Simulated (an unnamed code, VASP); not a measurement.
**Cross-check of MgO between VASP and the unnamed code**

One calculation is typed for both programs; each brings its own data sets. How far apart do they land? The cell is taken from a series of runs on this material, whose earlier steps may have relaxed, scaled, displaced or heated it; both programs get it as it stands.

Main program and level: unnamed code; plane waves, with VASP 6.6.1 beside it; HSE06.

## Step 1: The starting structure

The structure is cubic, space group Fm-3m (No. 225). The conventional cell has a = 4.215 Å, b = 4.215 Å, c = 4.215 Å, α = 90.00°, β = 90.00°, γ = 90.00°. Nearest to Mg lie 6 O at 2.11 Å. Nearest to O lie 6 Mg at 2.11 Å. Farther neighbours and most contacts between anions are not listed.

## Step 2: unnamed code: single point, HSE06

The unnamed code runs on its PAW soft_1 files.

A single point takes one fixed geometry, so differences don't come from the geometry; what else differs is listed under the comparison.

File input.yaml:

```yaml
crystal:
  lattice:
    - [2.980538, 0.0, 0.0]
    - [-1.490269, 2.5812216249, 0.0]
    - [0.0, 0.0, 7.300798]
  atoms:
    - { symbol: Mg, position: [0.0, 0.0, 0.0] }
    - { symbol: Mg, position: [0.3333333333, 0.6666666667, 0.3333333333] }
    - { symbol: Mg, position: [0.6666666667, 0.3333333333, 0.6666666667] }
    - { symbol: O, position: [0.0, 0.0, 0.5] }
    - { symbol: O, position: [0.3333333333, 0.6666666667, 0.8333333333] }
    - { symbol: O, position: [0.6666666667, 0.3333333333, 0.1666666667] }
kpoints:
  mp_grid: { grid: [7, 7, 3] }
scf:
  occupations: { method: fermi_dirac, width: 0.02 }
hamiltonian:
  xc: hse06
  pseudopotentials: { kind: paw, paw: { folder: soft_1 } }
basis:
  ecutwfc: 600
output:
  forces: true
  stress: true
  write_density: true
  write_potential: true
  elf: true
  volumetric_format: npy
```

Command:

```sh
$ dft run input.yaml --threads 4 --pin off --max-ram 18432MiB --backend cpu --events-out ev --progress --plain --runs-dir out
```

Numbers of over 12 decimals in the logs are rounded to 6 here.

Log:

```text
Warning: output.stress: scf.convergence.dr2_threshold = 1e-7 eV (the SCF's general default) is looser than the 6e-10 eV advised for a printed stress (1e-10 eV for each atom of the cell: 6). What an SCF threshold leaves in a stress goes as its square root, and in the free energy as the threshold itself, and one threshold admits the most on a small cell: [figures from the program's tests cut] Set scf.convergence.dr2_threshold to 6e-10 eV or tighter. The threshold is an SCF's pass mark: one that does not reach it within its budget of iterations ends unconverged, or closes short of it on a stop that the run arms, and scf.convergence.dr2_threshold's page says what that costs each kind of run
Warning: output.stress: scf.exx.energy_threshold = 1e-6 eV is looser than the 6e-8 eV advised for a stress under a hybrid functional (1e-8 eV for each atom of the cell: 6). Every SCF of the exchange loop can meet its threshold on dr2 while the loop round them stops early: no threshold on dr2 bounds what that leaves in the stress. Set scf.exx.energy_threshold to 6e-8 eV or tighter. The threshold is the loop's pass mark: a loop that does not reach it within its budget of cycles ends unconverged, and scf.exx.energy_threshold's page has the law
Engine: dft, aarch64-unknown-linux-gnu
Pseudopotentials: kind: paw
Pseudopotential: Mg, paw, valence charge 10, recommended cutoff 420 eV (normal), soft_1/Mg.paw
Pseudopotential: O, paw, valence charge 6, recommended cutoff 420 eV (normal), soft_1/O.paw
Functional definition: HSE06
  parameter a = 0.25
  parameter omega = 0.11/bohr
  exchange = pbe_x - a*pbe_x_sr(omega) + a*exact_x_sr(omega)
  correlation = pbe_c
Crystal: 6 atoms, lattice volume = 56.168 Å³
Basis set: ecut = 600 eV, 1835 PW (Γ), exchange–correlation on 48×48×120 points (8 copies of the dense FFT grid, shifted against one another)
Bands: 30, of which v1, the nominal top of the filled ones, is band 24 counted from 1 (23 counted from 0)
Symmetry: 36 space group operations
Space group: Fm-3m (ITA 225), of the structure as read, at distance tolerance 3.8e-5 Å
k-points: 20 of 147
Non-local potential: Mg, projectors of the file, l = 0: 3, l = 1: 2, l = 2: 1
Non-local potential: O, projectors of the file, l = 0: 2, l = 1: 2, l = 2: 1
PAW form: soft (Blöchl's): semilocal exchange-correlation on the pseudo side does not see the compensation charge
PAW frozen core: Mg, regenerated for the run's functional, and the local potential with it (the file was generated under x = pbe(κ = 0.804, μ = 0.219515), c = pbe(β = 0.066725))
PAW frozen core: O, regenerated for the run's functional, and the local potential with it (the file was generated under x = pbe(κ = 0.804, μ = 0.219515), c = pbe(β = 0.066725))
PAW one-centre angular grid: Mg, 110 points (default); XC on 96 Gauss nodes
PAW one-centre angular grid: O, 110 points (default); XC on 96 Gauss nodes
Initial density: superposition of atomic densities (chi_scale 0.1, normalization cell, long waves kept (reshape's long-wave potential 0.00 eV rms))
Initial wavefunctions: pseudopotential atomic-orbital guess
Functional: x = pbe(κ = 0.804, μ = 0.219515), c = pbe(β = 0.066725), warm-up for x = pbe(κ = 0.804, μ = 0.219515) + 0.25 (exact − pbe) at short range (hse, ω = 0.207870 Å⁻¹), c = pbe(β = 0.066725); HSE06 as pw.x's `hse` composes it (authors' and Libxc's form: `xc: wpbeh`)
SCF iter   1: F=—  HF=-7482.231636 eV  |F-HF|=—  |Δ(HF+E_count)|=         —  Δρ=7.13e-2  dr2=1.50e0  ethr=1.00e-1  ⟨swp⟩=6.4  Hψ=1800  notcnv=0
preconditioner: auto → none  [insulator: Δε(μ)=4.371 eV  Ē_g=15.805 eV  σ=0.020 eV  W_gap=1.00  n_scr=24 (ndim 8)  ℏωp=24.3 eV  f_vac=0.000  D(μ)=0.00/eV (n_scr^D=0)]
SCF iter   2: F=—  HF=-7482.261301 eV  |F-HF|=—  |Δ(HF+E_count)|=   2.97e-2  Δρ=2.80e-2  dr2=2.68e-1  ethr=3.13e-3  ⟨swp⟩=3.9  Hψ=1540  notcnv=0  defer=10
iter 3 solved again at ethr=2.11e-5 eV; its pass at ethr=5.58e-4 eV (dr2=1.01e-2 eV) is discarded
SCF iter   3: F=—  HF=-7482.411357 eV  |F-HF|=—  |Δ(HF+E_count)|=   1.50e-1  Δρ=5.47e-3  dr2=9.91e-3  ethr=2.11e-5  ⟨swp⟩=4.8  Hψ=2772  notcnv=0  defer=16
SCF iter   4: F=-7482.422375 eV  HF=-7482.422370 eV  |F-HF|=4.51e-6  |Δ(HF+E_count)|=   1.10e-2  Δρ=5.43e-4  dr2=1.48e-4  ethr=2.07e-5  ⟨swp⟩=3.5  Hψ=1462  notcnv=0  defer=8
SCF 1 stopped early in 4 iterations: F = -7482.422375 eV  dr2 = 1.48e-4
  greatest PAW one-centre occupation: 1.000 electrons in one spin orbital (limit 2), on the Mg atom at site 2 (counted from 0), in its partial waves of l = 0
Initial density: handed on by an earlier stage of this run
Initial wavefunctions: those handed on with the density
Functional: x = pbe(κ = 0.804, μ = 0.219515) + 0.25 (exact − pbe) at short range (hse, ω = 0.207870 Å⁻¹), c = pbe(β = 0.066725); HSE06 as pw.x's `hse` composes it (authors' and Libxc's form: `xc: wpbeh`)
Exchange kernel: α = 0.2500, screened, ω = 0.2079 Å⁻¹, Wigner–Seitz truncation, v(0) = 1045.8003 eV·Å³, q-mesh 7×7×3, nearest image of the exchange supercell L = 20.86 Å, pair-density grid 24×24×45, without the augmentation charges, whose exchange is taken in its separable form by FFT convolution over the k-point mesh (sized by the pseudopotential files, 24×24×60 at the most), smooth part of the exact exchange by density-matrix convolution
Frozen-core exchange: fock
SCF iter   1: F=—  HF=-7483.049906 eV  |F-HF|=—  |Δ(HF+E_count)|=         —  Δρ=8.54e-3  dr2=2.14e-2  ethr=3.08e-6  ⟨swp⟩=5.8  Hψ=2573  notcnv=0
preconditioner: auto → none  [insulator: Δε(μ)=6.430 eV  Ē_g=18.342 eV  σ=0.020 eV  W_gap=1.00  n_scr=24 (ndim 8)  ℏωp=24.3 eV  f_vac=0.000  D(μ)=0.00/eV (n_scr^D=0)]
SCF iter   2: F=—  HF=-7483.041944 eV  |F-HF|=—  |Δ(HF+E_count)|=   7.96e-3  Δρ=3.41e-3  dr2=3.02e-3  ethr=3.08e-6  ⟨swp⟩=3.1  Hψ=1686  notcnv=0
SCF iter   3: F=—  HF=-7483.051045 eV  |F-HF|=—  |Δ(HF+E_count)|=   9.10e-3  Δρ=1.43e-3  dr2=1.26e-3  ethr=3.08e-6  ⟨swp⟩=3.8  Hψ=1579  notcnv=0  defer=1
SCF iter   4: F=—  HF=-7483.050695 eV  |F-HF|=—  |Δ(HF+E_count)|=   3.50e-4  Δρ=2.20e-4  dr2=3.02e-5  ethr=2.55e-6  ⟨swp⟩=3.1  Hψ=1349  notcnv=0
SCF iter   5: F=-7483.050754 eV  HF=-7483.050756 eV  |F-HF|=2.85e-6  |Δ(HF+E_count)|=   6.14e-5  Δρ=8.92e-5  dr2=5.15e-6  ethr=4.61e-8  ⟨swp⟩=3.9  Hψ=1482  notcnv=0
SCF 2 stopped early in 5 iterations: F = -7483.050754 eV  dr2 = 5.15e-6
hybrid outer 1: dexx = +1.090e-2 eV, tail = 1.10e-4 eV
Exchange kernel: α = 0.2500, screened, ω = 0.2079 Å⁻¹, Wigner–Seitz truncation, v(0) = 1045.8003 eV·Å³, q-mesh 7×7×3, nearest image of the exchange supercell L = 20.86 Å, pair-density grid 24×24×45, without the augmentation charges, whose exchange is taken in its separable form by FFT convolution over the k-point mesh (sized by the pseudopotential files, 24×24×60 at the most), smooth part of the exact exchange by density-matrix convolution
Frozen-core exchange: fock
SCF iter   1: F=—  HF=-7483.050634 eV  |F-HF|=—  |Δ(HF+E_count)|=         —  Δρ=8.42e-5  dr2=3.43e-6  ethr=1.15e-6  ⟨swp⟩=4.5  Hψ=1321  notcnv=0
preconditioner: auto → none  [insulator: Δε(μ)=6.464 eV  Ē_g=18.337 eV  σ=0.020 eV  W_gap=1.00  n_scr=24 (ndim 8)  ℏωp=24.3 eV  f_vac=0.000  D(μ)=0.00/eV (n_scr^D=0)]
SCF iter   2: F=—  HF=-7483.050634 eV  |F-HF|=—  |Δ(HF+E_count)|=   4.65e-7  Δρ=2.50e-5  dr2=2.04e-7  ethr=6.96e-9  ⟨swp⟩=4.0  Hψ=1669  notcnv=0
SCF iter   3: F=—  HF=-7483.050634 eV  |F-HF|=—  |Δ(HF+E_count)|=   3.74e-7  Δρ=1.43e-5  dr2=6.98e-8  ethr=3.16e-10  ⟨swp⟩=4.0  Hψ=1894  notcnv=0
SCF iter   4: F=-7483.050634 eV  HF=-7483.050634 eV  |F-HF|=2.05e-9  |Δ(HF+E_count)|=   2.46e-8  Δρ=2.76e-6  dr2=3.38e-9  ethr=1.29e-10  ⟨swp⟩=3.0  Hψ=1302  notcnv=0
SCF 3 converged in 4 iterations: F = -7483.050634 eV  dr2 = 3.38e-9
  Residual-converged pass: ⟨swp⟩=3.0  Hψ=1276  notcnv=0  max |occ|·‖R‖ = 2.4e-6 eV (tolerance 2.4e-6 eV)  dr2=3.32e-9  dr2_onsite=8.91e-10  max |Δocc| = 0.0e0
hybrid outer 2: dexx = +3.362e-7 eV, tail = 4.92e-8 eV, Δε = 2.99e-3 eV (about 1.37e-4 eV left of the loop's levels)
hybrid SCF converged: 2 outer / 9 inner (+4 warm-up), last move |dexx| = 3.36e-7 eV, tail = 4.92e-8 eV
Stability not checked: this state was not tested for a lower state beside it, because the functional holds exact exchange (a hybrid, or Hartree-Fock), whose exchange loop this test does not read (fock_operator; see scf.lower_state_search)
Free energy (F): -7483.050634 eV
Frozen-core exchange: fock
Harris-Foulkes:  -7483.050634 eV  (|F-HF|=2.05e-9)
Internal energy: -7483.050634 eV  (E = F + TS)
E sigma→0 (E₀):  -7483.050634 eV
Fermi energy:    10.018338 eV
--- Per-component energies (eV) ---
  E_band       = -1024.624241
  E_kinetic    = 733.617301
  E_local      = -5083.697263  (includes V_loc(G=0)·N_el)
  E_nonlocal   = 734.596000
  E_hartree    = 1690.049132
  E_xc         = -243.647089
  E_vxc        = -309.240728  (∫ρ·V_xc dr)
  E_exx        = -214.461018  (= α·E_x^exact, valence–valence)
  E_paw        = -1234.027410  (= ΣΔE_a)
  E_vpaw       = -51.077701  (= ΣTr[D̂ρ^β])
  E_aug_tail   = 0.000543  (compensation charges beyond the density's cutoff)
  E_ewald      = -3865.296212
  E_core_change = -0.184622  (= ΣΔE_core)
  E_smearing   = -0.000000  (= −TS)
  E_closure    = 0.000003  (closes the sum)
  Σ components = -7483.050634   (vs F -7483.050634, Δ=0.00e0)
--- Forces (eV/Å), atoms counted from 1 ---
  atom   1  Mg     0.00000000     0.00000000     0.00000000
  atom   2  Mg     0.00000000     0.00000000     0.00000000
  atom   3  Mg     0.00000000     0.00000000    -0.00000000
  atom   4  O      0.00000000    -0.00000000     0.00000000
  atom   5  O      0.00000000     0.00000000     0.00000000
  atom   6  O      0.00000000     0.00000000     0.00000000
  max |Σ_I F_I| component: 1.62e-25 eV/Å
--- Stress (GPa, compression-positive) ---
       -1.535717       0.000000      -0.000000
        0.000000      -1.535717      -0.000000
       -0.000000      -0.000000      -1.537370
  P = ⅓ Tr σ = -1.5363 GPa (-15.363 kbar)
--- Band table (eV; the first three rows and the last of 20) ---
  k-point 0: bands = [... 20 lower, 6.2365, 6.7761, 6.7761, 6.7761, 13.2383, 16.2659, 16.2659]
  k-point 1: bands = [... 20 lower, 6.4703, 6.4703, 6.6872, 6.6872, 13.9973, 15.3875, 16.4530]
  k-point 2: bands = [... 20 lower, 5.9834, 6.2177, 6.6045, 6.6423, 14.3016, 17.1087, 17.1557]
  k-point 19: bands = [... 20 lower, 4.4786, 5.1575, 5.6252, 5.7198, 18.6163, 18.7451, 19.7904]
  guard bands above this table: 3 of the run's 30 bands. The solve was not asked for them (output.publish_guard_bands: true or output.eigenvalues: true publishes all)
```

Together with a second run for the bands (not shown), it took 11 min on 4 threads of Arm Neoverse V1, shared host.

The column dr2 measures how far the density is from self-consistency, as an energy; F and HF (Harris–Foulkes) agree once it is small.

The run ends at a pressure of -1.54 GPa.

(Part 1 of 2 ends here.)

[Lines on the potential files, build, host, timing and source positions are cut from VASP's logs without a mark.]

[Logs are printed without paths, hosts, clocks, repeated set-up lines and the standing remarks that a program may print on its own settings, such as how far it seeks lower states.]

[Hosts, paths, dates, database ids (printed as entryN), source tags and the programs' standing remarks are cut or masked in the printed files.]

[VASP runs that did not converge can be left out without a line of their own.]
